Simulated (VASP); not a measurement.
VASP runs on LaScO₃ (space group Pnma) share one base input (PBE GGA, plane waves, VASP's PBE PAW potentials (set 64)) and change the settings named in each case.

**INCAR**
```
SYSTEM = LaScO3
PREC = Accurate
ENCUT = 400
EDIFF = 1E-6
NELM = 100
ALGO = Normal
LREAL = Auto
LASPH = .TRUE.
ISMEAR = 0
SIGMA = 0.01
GGA = PE
LMAXMIX = 6
LWAVE = .FALSE.
LCHARG = .FALSE.
ISIF = 2
```

**KPOINTS**
```
Automatic mesh
0
Gamma
5 4 5
0 0 0
```

File POSCAR:
```
LaScO3
5.8168780
  1.0000000000   0.0000000000   0.0000000000
  0.0000000000   1.3960916835   0.0000000000
  0.0000000000   0.0000000000   0.9795866442
La Sc O
4 4 12
Cartesian
  0.9553800000   0.3490229209   0.0112260629
  0.0446200000   1.0470687627   0.9683605813
  0.5446200000   1.0470687627   0.5010193851
  0.4553800000   0.3490229209   0.4785672592
  0.5000000000   0.0000000000   0.0000000000
  0.0000000000   0.0000000000   0.4897933221
  0.0000000000   0.6980458418   0.4897933221
  0.5000000000   0.6980458418   0.0000000000
  0.5337700000   0.3490229209   0.8811185948
  0.4662300000   1.0470687627   0.0984680495
  0.9662300000   1.0470687627   0.3913252726
  0.0337700000   0.3490229209   0.5882613716
  0.2962800000   1.3213728566   0.6892567546
  0.7037200000   0.0747188269   0.2903298896
  0.2037200000   0.0747188269   0.1994634325
  0.7962800000   1.3213728566   0.7801232117
  0.7962800000   0.7727646687   0.7801232117
  0.2037200000   0.6233270149   0.1994634325
  0.7037200000   0.6233270149   0.2903298896
  0.2962800000   0.7727646687   0.6892567546
```

POTCAR, in this order: La Sc_sv O (PBE.64 set). Program: vasp_std.

| change | pressure (GPa) |
|---|---|
| base run | -3.21 |
| EDIFF = 1E-01 | -3.54 |
| EDIFF = 1E-02 | -1.53 |
| EDIFF = 1E-03 | -3.23 |
| EDIFF = 1E-04 | -3.31 |
| EDIFF = 1E-05 | -3.22 |
| EDIFF = 1E-06 | -3.21 |
| EDIFF = 1E-08 | -3.20 |
| EDIFF = 1E-10 | -3.20 |

At EDIFF = 1E-01 and 1E-02 the self-consistency cycle stops too early. Those two pressures are unconverged, and their scatter has no physical meaning.

Energies of different potentials or functionals have different zeros.  At 400 eV the pressure can carry a Pulay error.

Left out are runs that ran out of time, are held back, or changed the cell or the kind of run, fixed moments of cells without a moment, rows past the twelfth, gaps on odd meshes, pressures of charged cells and columns that move by less than the noise.

The structure comes from a computed database's LaScO3 entry; how it stands against other phases isn't given here. The cell was not relaxed at this level, its lattice was scaled by up to 2.5 %.
